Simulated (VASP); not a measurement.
Output of a VASP run:

File OUTCAR:
```
 ion  position               nearest neighbor table
   1  0.000  0.000  0.000-   2 3.33   2 3.33   2 3.33   2 3.33   2 3.33   2 3.33   2 3.33   2 3.33
  LATTYP: Found a simple cubic cell.
 ALAT       =     3.8400000000
 Subroutine PRICEL returns:
 Original cell was already a primitive cell.
 Subroutine GETGRP returns: Found 48 space group operations
The static configuration has the point symmetry O_h .
The dynamic configuration has the point symmetry O_h .
 Subroutine INISYM returns: Found 48 space group operations
 Subroutine IBZKPT returns following result:
 Found     20 irreducible k-points:

 Following reciprocal coordinates:
            Coordinates               Weight
  0.000000  0.000000  0.000000      1.000000
  0.166667  0.000000  0.000000      6.000000
  0.333333  0.000000  0.000000      6.000000
  0.500000  0.000000  0.000000      3.000000
  0.166667  0.166667  0.000000     12.000000
  0.333333  0.166667  0.000000     24.000000
  0.500000  0.166667  0.000000     12.000000
  0.333333  0.333333  0.000000     12.000000
  0.500000  0.333333  0.000000     12.000000
  0.500000  0.500000  0.000000      3.000000
  0.166667  0.166667  0.166667      8.000000
  0.333333  0.166667  0.166667     24.000000
  0.500000  0.166667  0.166667     12.000000
  0.333333  0.333333  0.166667     24.000000
  0.500000  0.333333  0.166667     24.000000
  0.500000  0.500000  0.166667      6.000000
  0.333333  0.333333  0.333333      8.000000
  0.500000  0.333333  0.333333     12.000000
  0.500000  0.500000  0.333333      6.000000
  0.500000  0.500000  0.500000      1.000000
   k-points           NKPTS =     20   k-points in BZ     NKDIM =     20   number of bands    NBANDS=     14
   number of dos      NEDOS =    301   number of ions     NIONS =      2
   total plane-waves  NPLWV =  21952
   dimension x,y,z NGX =    28 NGY =   28 NGZ =   28
   dimension x,y,z NGXF=    56 NGYF=   56 NGZF=   56
   ions per type =               1   1
   PREC   = accura    normal or accurate (medium, high low for compatibility)
   ISTART =      0    job   : 0-new  1-cont  2-samecut
   ICHARG =      2    charge: 1-file 2-atom 10-const
   ISPIN  =      1    spin polarized calculation?
   LNONCOLLINEAR =      F non collinear calculations
   LSORBIT =      F    spin-orbit coupling
   INIWAV =      1    electr: 0-lowe 1-rand  2-diag
   ENCUT  =  400.0 eV  29.40 Ry    5.42 a.u.   6.26  6.26  6.26*2*pi/ulx,y,z
   NELM   =    100;   NELMIN=  2; NELMDL= -5     # of ELM steps
   EDIFF  = 0.1E-05   stopping-criterion for ELM
   LREAL  =      F    real-space projection
   NLSPLINE    = F    spline interpolate recip. space projectors
   LMAXMIX     =    4 max onsite mixed and CHGCAR
   VOSKOWN=      0    Vosko Wilk Nusair interpolation
   EDIFFG = -.1E-01   stopping-criterion for IOM
   NSW    =     60    number of steps for IOM
   NBLOCK =      1;   KBLOCK =     60    inner block; outer block
   IBRION =      2    ionic relax: 0-MD 1-quasi-New 2-CG
   NFREE  =      1    steps in history (QN), initial steepest desc. (CG)
   ISIF   =      3    stress and relaxation
   ISYM   =      2    0-nonsym 1-usesym 2-fastsym
   TEIN   =    0.0    initial temperature
   TEBEG  =    0.0;   TEEND  =   0.0 temperature during run
   SMASS  =  -3.00    Nose mass-parameter (am)
   PSTRESS=    0.0 pullay stress
   NELECT =      20.0000    total number of electrons
   EFERMI =   0.00;   METHOD = LEGACY
   ISMEAR =     0;   SIGMA  =   0.05  broadening in eV -4-tet -1-fermi 0-gaus
   IALGO  =     38    algorithm
   LDIAG  =      T    sub-space diagonalisation (order eigenvalues)
   IMIX   =      4    mixing-type and parameters
     AMIX     =   0.40;   BMIX     =  1.00
     AMIX_MAG =   1.60;   BMIX_MAG =  1.00
     AMIN     =   0.10
   GGA     = PE    functional components
   VOSKOWN =     0    Vosko Wilk Nusair interpolation
   LHFCALC =     F    Hartree Fock is set to
   LHFONE  =     F    Hartree Fock one center treatment
   AEXX    =    0.0000 exact exchange contribution
...
```

**OSZICAR**
```
       N       E                     dE             d eps       ncg     rms          rms(c)
DAV:   1     0.847577602477E+02    0.84758E+02   -0.87658E+03   584   0.101E+03
DAV:   2    -0.292279212205E+01   -0.87681E+02   -0.85484E+02   686   0.228E+02
DAV:   3    -0.639274319502E+01   -0.34700E+01   -0.34638E+01   614   0.415E+01
DAV:   4    -0.641822360052E+01   -0.25480E-01   -0.25479E-01   680   0.438E+00
DAV:   5    -0.641854766652E+01   -0.32407E-03   -0.32406E-03   656   0.477E-01    0.320E+00
DAV:   6    -0.603444765371E+01    0.38410E+00   -0.77101E-01   644   0.515E+00    0.209E+00
DAV:   7    -0.600727701225E+01    0.27171E-01   -0.14881E-01   590   0.203E+00    0.127E+00
DAV:   8    -0.600648256182E+01    0.79445E-03   -0.21146E-02   626   0.114E+00    0.200E-01
DAV:   9    -0.600612689553E+01    0.35567E-03   -0.19704E-03   658   0.261E-01    0.996E-02
DAV:  10    -0.600632499604E+01   -0.19810E-03   -0.47426E-04   584   0.131E-01    0.285E-02
DAV:  11    -0.600632066842E+01    0.43276E-05   -0.22336E-05   662   0.374E-02    0.909E-03
DAV:  12    -0.600632109777E+01   -0.42935E-06   -0.28306E-06   558   0.134E-02
   1 F= -.60063211E+01 E0= -.60063211E+01  d E =-.600632E+01
       N       E                     dE             d eps       ncg     rms          rms(c)
DAV:   1    -0.615426670152E+01   -0.14795E+00   -0.27336E+00   560   0.143E+01    0.227E+00
DAV:   2    -0.603064310424E+01    0.12362E+00   -0.25410E-01   560   0.392E+00    0.686E-01
DAV:   3    -0.601368087097E+01    0.16962E-01   -0.60750E-02   560   0.202E+00    0.541E-01
DAV:   4    -0.601311438277E+01    0.56649E-03   -0.19937E-03   666   0.345E-01    0.135E-01
DAV:   5    -0.601305276424E+01    0.61619E-04   -0.45090E-04   602   0.146E-01    0.250E-02
DAV:   6    -0.601304627924E+01    0.64850E-05   -0.38701E-05   590   0.483E-02    0.930E-03
DAV:   7    -0.601304587710E+01    0.40214E-06   -0.30001E-06   516   0.149E-02
   2 F= -.60130459E+01 E0= -.60130459E+01  d E =-.672478E-02
       N       E                     dE             d eps       ncg     rms          rms(c)
DAV:   1    -0.604147164541E+01   -0.28425E-01   -0.53241E-01   560   0.628E+00    0.997E-01
DAV:   2    -0.601723769696E+01    0.24234E-01   -0.50899E-02   560   0.175E+00    0.299E-01
DAV:   3    -0.601399309170E+01    0.32446E-02   -0.11726E-02   560   0.886E-01    0.231E-01
DAV:   4    -0.601387151847E+01    0.12157E-03   -0.38257E-04   654   0.151E-01    0.609E-02
DAV:   5    -0.601385819397E+01    0.13325E-04   -0.78854E-05   608   0.599E-02    0.125E-02
DAV:   6    -0.601385671846E+01    0.14755E-05   -0.66790E-06   584   0.195E-02    0.419E-03
DAV:   7    -0.601385652697E+01    0.19149E-06   -0.53761E-07   280   0.624E-03
   3 F= -.60138565E+01 E0= -.60138565E+01  d E =-.753543E-02
```

**OUTCAR**
```
------------------------ aborting loop because EDIFF is reached ----------------------------------------
  FORCE on cell =-STRESS in cart. coord.  units (eV):
  Direction    XX          YY          ZZ          XY          YZ          ZX
  --------------------------------------------------------------------------------------
  Total        0.0117264      0.0117264      0.0117264     -0.0000000     -0.0000000     -0.0000000
  in kB        0.3190345      0.3190345      0.3190345     -0.0000000     -0.0000000     -0.0000000
  external PRESSURE =       0.3190345 kB  Pullay stress =       0.0000000 kB
  volume of cell :       58.89
      direct lattice vectors                 reciprocal lattice vectors
     3.890567444  0.000000000 -0.000000000     0.257031915  0.000000000  0.000000000
    -0.000000000  3.890567444  0.000000000    -0.000000000  0.257031915  0.000000000
    -0.000000000 -0.000000000  3.890567444     0.000000000  0.000000000  0.257031915
  FREE ENERGIE OF THE ION-ELECTRON SYSTEM (eV)
  ---------------------------------------------------
  free  energy   TOTEN  =        -6.0138565270 eV

  energy  without entropy=       -6.0138565270  energy(sigma->0) =       -6.01385653

 reached required accuracy - stopping structural energy minimisation
```
(Selected blocks of OUTCAR.)

POSCAR:
```
TlCl
1
    3.8400000000     0.0000000000     0.0000000000
    0.0000000000     3.8400000000     0.0000000000
    0.0000000000     0.0000000000     3.8400000000
Tl Cl
1 1
Direct
  0.0000000000   0.0000000000   0.0000000000
  0.5000000000   0.5000000000   0.5000000000
```

### Question
Write an INCAR and KPOINTS that could have produced this output.

### Answer
This is not unique; one that fits is the input of the run itself, PBE GGA, plane waves, VASP's PBE PAW potentials (set 64).

KPOINTS:
```
kpoints
0
gamma
6 6 6
```

**INCAR**
```
SYSTEM = TlCl
PREC = Accurate
ENCUT = 400
EDIFF = 1E-6
NELM = 100
ALGO = Normal
LREAL = .FALSE.
LASPH = .TRUE.
ISMEAR = 0
SIGMA = 0.05
GGA = PE
LMAXMIX = 4
LWAVE = .FALSE.
LCHARG = .FALSE.
IBRION = 2
ISIF = 3
NSW = 60
EDIFFG = -0.01
```

POTCAR, in this order: Tl_d Cl (PBE.64 set). Program: vasp_std.

Energy and stress use the plane-wave basis of the starting cell.

The compound is TlCl in the CsCl type structure. This run relaxes it. Symmetry was kept, so distortions that lower it aren't found.
